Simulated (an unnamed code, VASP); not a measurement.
## Two plane-wave programs on MoRu

```
Mo Ru
1.0
     0.00000    2.33272    2.33272
     2.33272    0.00000    2.33272
     2.33272    2.33272    0.00000
Mo Ru
1 1
Direct
  0.00000 0.00000 0.00000
  0.50000 0.50000 0.50000
```

Alike in both runs: task single point; functional PBE; k mesh 6 × 6 × 6; occupations gaussian, width 0.1 eV; no spin polarisation.

|  | VASP | unnamed code |
| --- | --- | --- |
| version | VASP 6.6.1 | unnamed code |
| potentials or method | VASP PAW PBE potentials, release 64 (Mo_sv, Ru_pv) | scalar-relativistic, plane waves, PAW |
| plane-wave cutoff (eV) | 500 | 420 |
| valence electrons in the cell | 28 | 30 |

|  | VASP | unnamed code | unnamed code less VASP |
| --- | --- | --- | --- |
| gap on the k mesh at the Fermi level (eV) | none | none | - |
| pressure (GPa) | 104.3 | 102.4 | -1.93 |

A gap of «none» marks a metal or a gap that the smearing closes. Both programs put the cell under a high pressure, so it lies far from rest at this level. VASP's potentials hold 28 valence electrons a cell and the unnamed code's 30, so a difference there can come from the potentials and not from the codes.

The k mesh is coarse, so the values compare programs but aren't converged.

How long it took:

|  | VASP | unnamed code |
| --- | --- | --- |
| wall time | not given | 0.82 s |
| run on | 1 core | 1 thread |
| processor | AMD EPYC (Zen 3) | Arm Neoverse V1 |
| launch command | `mpirun -np 1 vasp_std > vasp.out` | `dft run input.yaml --threads 1 --pin off --max-ram 2560MiB --backend cpu --events-out ev --progress --plain --runs-dir out` |

Each time is that of a single run on a shared host, so it is rough. A time includes anything else that the run computed. The unnamed code was a development build. These times show the scale of the cost.
